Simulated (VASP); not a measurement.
MgSe (space group Fm-3m): the band gap from VASP (plane waves, PAW) at several levels of theory. Gaps are without spin-orbit coupling. Each level names its cell: its own relaxed one, PBE's, or the starting one. A gap is the smallest over the k-mesh and a band path; hybrids may have named points in place of the path, and GW has the mesh alone.  mBJ is a potential without an energy functional, so only the levels count.

```csv
level,band gap (eV)
LDA (own cell),1.71
mBJ (TB09) (PBE cell),2.73
```

The cell of the LDA (own cell) run:

```
MgSe
1.0
    0.00000     2.69160     2.69160
    2.69160     0.00000     2.69160
    2.69160     2.69160     0.00000
Mg Se
1 1
Direct
  0.00000   0.00000   0.00000
  0.50000   0.50000   0.50000
```

Only levels that ran to the end are used. Left out are those held back, those with too coarse a band path, GW runs whose mesh misses a band edge, hybrids' fits of cells that aren't cubic and levels without matching references; a question may draw on a part of the rest.

The structure comes from a computed database's MgSe entry (Fm-3m); how it stands against other phases isn't given here.
